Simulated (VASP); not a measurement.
VASP runs on Sn (beta) share one base input (PBE GGA, plane waves, VASP's PBE PAW potentials (set 64)) and change the settings named in each case.

INCAR:
```
SYSTEM = Sn
PREC = Accurate
ENCUT = 400
EDIFF = 1E-6
NELM = 100
ALGO = Normal
LREAL = .FALSE.
LASPH = .TRUE.
ISMEAR = 1
SIGMA = 0.1
GGA = PE
LMAXMIX = 4
LWAVE = .FALSE.
LCHARG = .FALSE.
ISIF = 2
```

KPOINTS:
```
Automatic mesh
0
Gamma
12 12 12
0 0 0
```

File POSCAR:
```
Sn
1
   -2.8635000000     2.8411840000     1.5992990000
    2.8635000000    -2.8411840000     1.5992990000
    2.8635000000     2.8411840000    -1.5992990000
Sn
2
Direct
  0.2500000000   0.7500000000   0.5000000000
 -0.0000000000   0.0056100000   0.0056100000
```

POTCAR, in this order: Sn_d (PBE.64 set). Program: vasp_std.

| change | E(σ→0) (eV/atom) | pressure (GPa) | largest force (eV/Å) | −TS (eV) |
|---|---|---|---|---|
| base run | -3.7637 | 5.27 | 0.159 | -0.0002 |
| ISMEAR = 2, SIGMA = 0.3 | -3.7639 | 5.23 | 0.160 | 0.0001 |
| ISMEAR = 0, SIGMA = 0.3 | -3.7638 | 5.30 | 0.157 | -0.0390 |
| ISMEAR = -1, SIGMA = 0.05 | -3.7637 | 5.26 | 0.159 | -0.0073 |
| ISMEAR = 0, SIGMA = 0.01 | -3.7638 | 5.28 | 0.164 | 0.0000 |
| ISMEAR = -1, SIGMA = 0.5 | ? | ? | ? | ? |
| ISMEAR = 0, SIGMA = 0.2 | -3.7638 | 5.26 | 0.159 | -0.0173 |
| ISMEAR = -5, SIGMA removed | -3.7637 | 5.20 | 0.149 | 0.0000 |
| ISMEAR = -4, SIGMA removed | -3.7140 | 5.47 | 0.136 | 0.0000 |

**Question.** Fill in the missing entries.

**Answer.** 
- ISMEAR = -1, SIGMA = 0.5, E(σ→0) (eV/atom): -3.7570
- ISMEAR = -1, SIGMA = 0.5, pressure (GPa): 6.71
- ISMEAR = -1, SIGMA = 0.5, largest force (eV/Å): 0.154
- ISMEAR = -1, SIGMA = 0.5, −TS (eV): -0.7930

Unless said otherwise, spin-orbit coupling is left out, though it shifts the bands of the heavy elements here.

Left out are runs that ran out of time, are held back, or changed the cell or the kind of run, fixed moments of cells without a moment, rows past the twelfth, gaps on odd meshes, pressures of charged cells and columns that move by less than the noise.

The crystal is Sn in the beta structure, with the cell strained and an atom displaced on purpose, which lowers the symmetry from space group 141 to C2/m. Hence the forces on its atoms. ISMEAR = -4 is the tetrahedron method without Blöchl corrections, so its energy converges more slowly with the k-mesh than that of ISMEAR = -5.
